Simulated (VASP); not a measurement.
These are vdW-DF-cx, VASP's PBE PAW potentials (set 64) (plane waves; VASP) values and carry that method's errors.

A VASP calculation is set up with these files.

### INCAR
```
ISMEAR  =  0   # Gaussian
ISIF  =  4   # ions and shape, fixed volume
LASPH  =  .TRUE.   # aspherical one-centre terms
NSW  =  30   # most ionic steps
ENCUT  =  520   # plane-wave cut-off (eV)
LCHARG  =  .FALSE.
LUSE_VDW  =  .TRUE.
PREC  =  Accurate
SYSTEM  =  SnS2
NELM  =  100   # most electronic steps
EDIFF  =  1E-7
ALGO  =  Normal
AGGAC  =  0.0
IBRION  =  2   # conjugate gradients
LREAL  =  .FALSE.   # projection in real space or not
LMAXMIX  =  4
GGA  =  CX
LWAVE  =  .FALSE.
EDIFFG  =  -0.01
SIGMA  =  0.05   # width (eV)
```

POSCAR:
```
SnS2
1
    1.8690437056    -3.2372789449     0.0000000000
    1.8690437056     3.2372789449     0.0000000000
    0.0000000000     0.0000000000     5.9779662949
Sn S
1 2
Direct
  0.0000000000   0.0000000000   0.0000000000
  0.3333330000   0.6666670000   0.2527302493
  0.6666670000   0.3333330000   0.7472697507
```

KPOINTS:
```
Automatic mesh
0
Gamma
7 7 4
0 0 0
```

POTCAR, in this order: Sn_d S (PBE.64 set). Program: vasp_std.

What VASP printed:

OUTCAR:
```
 ion  position               nearest neighbor table
   1  0.000  0.000  0.000-   2 2.63   3 2.63   3 2.63   2 2.63   3 2.63   2 2.63
   2  0.333  0.667  0.253-   1 2.63   1 2.63   1 2.63
   3  0.667  0.333  0.747-   1 2.63   1 2.63   1 2.63
  LATTYP: Found a hexagonal cell.
 ALAT       =     3.7380876582
 C/A-ratio  =     1.5992044172
 Subroutine PRICEL returns:
 Original cell was already a primitive cell.
 Subroutine GETGRP returns: Found 12 space group operations
The static configuration has the point symmetry D_3d.
The dynamic configuration has the point symmetry D_3d.
 Subroutine INISYM returns: Found 12 space group operations
 Subroutine IBZKPT returns following result:
 Found     28 irreducible k-points:

 Following reciprocal coordinates:
            Coordinates               Weight
  0.000000  0.000000  0.000000      1.000000
  0.142857  0.000000  0.000000      6.000000
  0.285714  0.000000  0.000000      6.000000
  0.428571 -0.000000  0.000000      6.000000
  0.142857  0.142857  0.000000      6.000000
  0.285714  0.142857  0.000000     12.000000
  0.428571  0.142857  0.000000      6.000000
  0.285714  0.285714  0.000000      6.000000
  0.000000  0.000000  0.250000      2.000000
  0.142857  0.000000  0.250000      6.000000
  0.000000  0.142857  0.250000      6.000000
  0.285714  0.000000  0.250000      6.000000
  0.000000  0.285714  0.250000      6.000000
  0.428571 -0.000000  0.250000      6.000000
 -0.000000  0.428571  0.250000      6.000000
  0.142857  0.142857  0.250000     12.000000
  0.285714  0.142857  0.250000     12.000000
 -0.142857  0.428571  0.250000     12.000000
  0.428571  0.142857  0.250000     12.000000
  0.285714  0.285714  0.250000     12.000000
  0.000000  0.000000  0.500000      1.000000
  0.142857  0.000000  0.500000      6.000000
  0.285714  0.000000  0.500000      6.000000
  0.428571 -0.000000  0.500000      6.000000
  0.142857  0.142857  0.500000      6.000000
  0.285714  0.142857  0.500000     12.000000
  0.428571  0.142857  0.500000      6.000000
  0.285714  0.285714  0.500000      6.000000
   k-points           NKPTS =     28   k-points in BZ     NKDIM =     28   number of bands    NBANDS=     17
   number of dos      NEDOS =    301   number of ions     NIONS =      3
   total plane-waves  NPLWV =  37632
   dimension x,y,z NGX =    28 NGY =   28 NGZ =   48
   dimension x,y,z NGXF=    56 NGYF=   56 NGZF=   96
   ions per type =               1   2
   PREC   = accura    normal or accurate (medium, high low for compatibility)
   ISTART =      0    job   : 0-new  1-cont  2-samecut
   ICHARG =      2    charge: 1-file 2-atom 10-const
   ISPIN  =      1    spin polarized calculation?
   LNONCOLLINEAR =      F non collinear calculations
   LSORBIT =      F    spin-orbit coupling
   INIWAV =      1    electr: 0-lowe 1-rand  2-diag
   ENCUT  =  520.0 eV  38.22 Ry    6.18 a.u.   6.95  6.95 11.12*2*pi/ulx,y,z
   NELM   =    100;   NELMIN=  2; NELMDL= -5     # of ELM steps
   EDIFF  = 0.1E-06   stopping-criterion for ELM
   LREAL  =      F    real-space projection
   NLSPLINE    = F    spline interpolate recip. space projectors
   LMAXMIX     =    4 max onsite mixed and CHGCAR
   VOSKOWN=      0    Vosko Wilk Nusair interpolation
   EDIFFG = -.1E-01   stopping-criterion for IOM
   NSW    =     30    number of steps for IOM
   NBLOCK =      1;   KBLOCK =     30    inner block; outer block
   IBRION =      2    ionic relax: 0-MD 1-quasi-New 2-CG
   NFREE  =      1    steps in history (QN), initial steepest desc. (CG)
   ISIF   =      4    stress and relaxation
   ISYM   =      2    0-nonsym 1-usesym 2-fastsym
   TEIN   =    0.0    initial temperature
   TEBEG  =    0.0;   TEEND  =   0.0 temperature during run
...
```

### OSZICAR
```
       N       E                     dE             d eps       ncg     rms          rms(c)
DAV:   1     0.205028913304E+03    0.20503E+03   -0.12713E+04   960   0.179E+03
DAV:   2     0.143167019613E+02   -0.19071E+03   -0.18746E+03  1050   0.401E+02
DAV:   3    -0.703213459230E+01   -0.21349E+02   -0.20679E+02  1236   0.125E+02
DAV:   4    -0.774881055770E+01   -0.71668E+00   -0.71577E+00  1152   0.235E+01
DAV:   5    -0.776864700021E+01   -0.19836E-01   -0.19834E-01  1500   0.398E+00    0.776E+00
DAV:   6    -0.734939394487E+01    0.41925E+00   -0.11415E+00  1405   0.118E+01    0.565E+00
DAV:   7    -0.733553747950E+01    0.13856E-01   -0.22426E-01  1192   0.331E+00    0.191E+00
DAV:   8    -0.733579568278E+01   -0.25820E-03   -0.21372E-02  1253   0.144E+00    0.566E-01
DAV:   9    -0.733623543910E+01   -0.43976E-03   -0.22887E-03  1226   0.392E-01    0.136E-01
DAV:  10    -0.733625388028E+01   -0.18441E-04   -0.30278E-04  1376   0.123E-01    0.705E-02
DAV:  11    -0.733631408209E+01   -0.60202E-04   -0.91334E-05  1092   0.633E-02    0.259E-02
DAV:  12    -0.733631325768E+01    0.82441E-06   -0.35373E-06  1389   0.149E-02    0.156E-02
DAV:  13    -0.733631571215E+01   -0.24545E-05   -0.54451E-06  1062   0.158E-02    0.560E-03
DAV:  14    -0.733631570575E+01    0.63978E-08   -0.12576E-07  1082   0.245E-03
   1 F= -.73363157E+01 E0= -.73363157E+01  d E =-.733632E+01
       N       E                     dE             d eps       ncg     rms          rms(c)
DAV:   1    -0.735016018259E+01   -0.13844E-01   -0.13398E+00   952   0.569E+00    0.539E-01
DAV:   2    -0.735569371644E+01   -0.55335E-02   -0.68903E-02  1205   0.191E+00    0.168E-01
DAV:   3    -0.735530390269E+01    0.38981E-03   -0.12882E-03  1230   0.322E-01    0.114E-01
DAV:   4    -0.735517643397E+01    0.12747E-03   -0.68510E-04  1222   0.223E-01    0.419E-02
DAV:   5    -0.735517941894E+01   -0.29850E-05   -0.10704E-04  1088   0.875E-02    0.293E-02
DAV:   6    -0.735517996215E+01   -0.54321E-06   -0.73741E-06  1409   0.287E-02    0.167E-02
DAV:   7    -0.735517959142E+01    0.37073E-06   -0.33222E-06  1094   0.163E-02    0.740E-03
DAV:   8    -0.735517969368E+01   -0.10226E-06   -0.59739E-07  1229   0.578E-03    0.113E-03
DAV:   9    -0.735517967597E+01    0.17714E-07   -0.83329E-08   557   0.206E-03
   2 F= -.73551797E+01 E0= -.73551797E+01  d E =-.188640E-01
       N       E                     dE             d eps       ncg     rms          rms(c)
DAV:   1    -0.735528601680E+01   -0.10632E-03   -0.28857E+00   952   0.836E+00    0.844E-01
DAV:   2    -0.736737683254E+01   -0.12091E-01   -0.15005E-01  1198   0.281E+00    0.249E-01
DAV:   3    -0.736651744970E+01    0.85938E-03   -0.28740E-03  1271   0.481E-01    0.169E-01
DAV:   4    -0.736622890087E+01    0.28855E-03   -0.15984E-03  1200   0.342E-01    0.605E-02
DAV:   5    -0.736623839235E+01   -0.94915E-05   -0.26698E-04  1113   0.133E-01    0.427E-02
DAV:   6    -0.736623901307E+01   -0.62071E-06   -0.17452E-05  1354   0.460E-02    0.245E-02
DAV:   7    -0.736623821156E+01    0.80150E-06   -0.76963E-06  1150   0.240E-02    0.969E-03
DAV:   8    -0.736623840503E+01   -0.19347E-06   -0.13011E-06  1252   0.843E-03    0.146E-03
DAV:   9    -0.736623837195E+01    0.33085E-07   -0.27784E-07   798   0.342E-03
   3 F= -.73662384E+01 E0= -.73662384E+01  d E =-.299227E-01
       N       E                     dE             d eps       ncg     rms          rms(c)
DAV:   1    -0.741068935043E+01   -0.44451E-01   -0.20613E+00   953   0.102E+01    0.131E+00
DAV:   2    -0.738851503990E+01    0.22174E-01   -0.13618E-01  1147   0.360E+00    0.652E-01
DAV:   3    -0.737798611810E+01    0.10529E-01   -0.18272E-02  1168   0.114E+00    0.358E-01
DAV:   4    -0.737600236994E+01    0.19837E-02   -0.42016E-03  1256   0.772E-01    0.895E-02
DAV:   5    -0.737595438363E+01    0.47986E-04   -0.68627E-04  1416   0.269E-01    0.443E-02
DAV:   6    -0.737596919002E+01   -0.14806E-04   -0.92727E-05  1193   0.975E-02    0.151E-02
DAV:   7    -0.737597458364E+01   -0.53936E-05   -0.11996E-05  1066   0.328E-02    0.875E-03
DAV:   8    -0.737597568133E+01   -0.10977E-05   -0.10796E-06  1242   0.126E-02    0.464E-03
DAV:   9    -0.737597617035E+01   -0.48902E-06   -0.13142E-06   991   0.767E-03    0.101E-03
DAV:  10    -0.737597620974E+01   -0.39390E-07   -0.10762E-07  1010   0.251E-03
   4 F= -.73759762E+01 E0= -.73759762E+01  d E =-.973784E-02
       N       E                     dE             d eps       ncg     rms          rms(c)
DAV:   1    -0.741464096586E+01   -0.38665E-01   -0.20663E+00   953   0.102E+01    0.131E+00
DAV:   2    -0.739196650768E+01    0.22674E-01   -0.13791E-01  1154   0.362E+00    0.652E-01
DAV:   3    -0.738140822786E+01    0.10558E-01   -0.18359E-02  1190   0.114E+00    0.358E-01
DAV:   4    -0.737939657357E+01    0.20117E-02   -0.42079E-03  1252   0.766E-01    0.897E-02
DAV:   5    -0.737934809133E+01    0.48482E-04   -0.69773E-04  1414   0.270E-01    0.436E-02
DAV:   6    -0.737936510374E+01   -0.17012E-04   -0.98461E-05  1212   0.101E-01    0.153E-02
DAV:   7    -0.737937090760E+01   -0.58039E-05   -0.12418E-05  1043   0.342E-02    0.853E-03
DAV:   8    -0.737937218536E+01   -0.12778E-05   -0.12146E-06  1258   0.133E-02    0.479E-03
DAV:   9    -0.737937279234E+01   -0.60698E-06   -0.15331E-06  1008   0.807E-03    0.998E-04
DAV:  10    -0.737937283646E+01   -0.44128E-07   -0.11223E-07  1039   0.247E-03
   5 F= -.73793728E+01 E0= -.73793728E+01  d E =-.131345E-01
```

**OUTCAR**
```
------------------------ aborting loop because EDIFF is reached ----------------------------------------
  FORCE on cell =-STRESS in cart. coord.  units (eV):
  Direction    XX          YY          ZZ          XY          YZ          ZX
  --------------------------------------------------------------------------------------
  Total       -0.4292282     -0.4292283     -0.4172548      0.0000000     -0.0000000      0.0000000
  in kB       -9.5063943     -9.5063954     -9.2412103      0.0000000     -0.0000000      0.0000000
  external PRESSURE =      -9.4180000 kB  Pullay stress =       0.0000000 kB
  volume of cell :       72.34
      direct lattice vectors                 reciprocal lattice vectors
     1.838127301 -3.183730071 -0.000000000     0.272015980 -0.157048490  0.000000000
     1.838127301  3.183730071  0.000000000     0.272015980  0.157048490 -0.000000000
     0.000000000  0.000000000  6.180750556     0.000000000 -0.000000000  0.161792648
  FREE ENERGIE OF THE ION-ELECTRON SYSTEM (eV)
  ---------------------------------------------------
  free  energy   TOTEN  =        -7.3793728365 eV

  energy  without entropy=       -7.3793728365  energy(sigma->0) =       -7.37937284

 reached required accuracy - stopping structural energy minimisation
```
(Selected blocks of OUTCAR.)

**CONTCAR**
```
SnS2
   1.00000000000000
     1.8381273013122621   -3.1837300714046393   -0.0000000000000000
     1.8381273013122621    3.1837300714046393    0.0000000000000000
     0.0000000000000000    0.0000000000000001    6.1807505562869895
  Sn              S
     1     2
Direct
     0.0000000000000000    0.0000000000000000    0.0000000000000000
     0.3333330000000032    0.6666669999999968    0.2397437118439484
     0.6666669999999968    0.3333330000000032    0.7602562881560516
```

File OUTCAR:
```
 val. band max:        3.8059202170   @ k =   0.1429   0.0000   0.2500

 cond. band min:       5.3006771885   @ k =  -0.0000   0.4286   0.2500


 Fermi energy:         4.0922254803

 k-point     1 :       0.0000    0.0000    0.0000
  band No.  band energies     occupation
      1     -16.9433      2.00000
      2     -16.9433      2.00000
      3     -16.9036      2.00000
      4     -16.8786      2.00000
      5     -16.8786      2.00000
      6      -9.6481      2.00000
      7      -7.7484      2.00000
      8      -1.5329      2.00000
      9       3.3094      2.00000
     10       3.3094      2.00000
     11       3.6267      2.00000
     12       3.6267      2.00000
     13       3.7103      2.00000
     14       5.7216      0.00000
     15       7.5404      0.00000
     16       9.2269      0.00000
     17       9.2269      0.00000

 k-point     2 :       0.1429    0.0000    0.0000
  band No.  band energies     occupation
      1     -16.9547      2.00000
      2     -16.9324      2.00000
      3     -16.8956      2.00000
      4     -16.8854      2.00000
      5     -16.8777      2.00000
      6      -9.4264      2.00000
      7      -7.5979      2.00000
      8      -1.5217      2.00000
      9       1.8560      2.00000
     10       2.7363      2.00000
     11       2.8281      2.00000
     12       3.7152      2.00000
     13       3.7951      2.00000
     14       6.5516      0.00000
     15       8.2611      0.00000
     16       9.1193      0.00000
     17       9.6226      0.00000

 k-point     3 :       0.2857    0.0000    0.0000
  band No.  band energies     occupation
      1     -16.9850      2.00000
      2     -16.9158      2.00000
      3     -16.9031      2.00000
      4     -16.8706      2.00000
      5     -16.8677      2.00000
      6      -8.8027      2.00000
      7      -7.2703      2.00000
      8      -1.8960      2.00000
      9       0.3715      2.00000
     10       1.6319      2.00000
     11       2.0028      2.00000
...
```

Unless said otherwise, spin-orbit coupling is left out, though it shifts the bands of the heavy elements here.

The compound is SnS2 in the 1T layered structure. This cell is one point of a volume scan, at 1.06 of the reference volume. Symmetry was kept, so distortions that lower it aren't found.
